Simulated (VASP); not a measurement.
These are PBEsol GGA, VASP's PBE PAW potentials (set 64) (plane waves; VASP) values and carry that method's errors.

Gaps are without spin-orbit coupling.

- volume per atom: 25.17 Å³/atom
- band gap (over mesh and band path): 0.98 eV
- smallest direct gap (over mesh and band path): 0.99 eV

Task: Which relaxed crystal gives these values?
A) Pb2SeS, R-3m (166)
B) PbS, Cmcm (63)
C) HgO, P3_121 (152)
D) SnF4, I4/mmm (139)

Result: B, PbS, Cmcm (63)
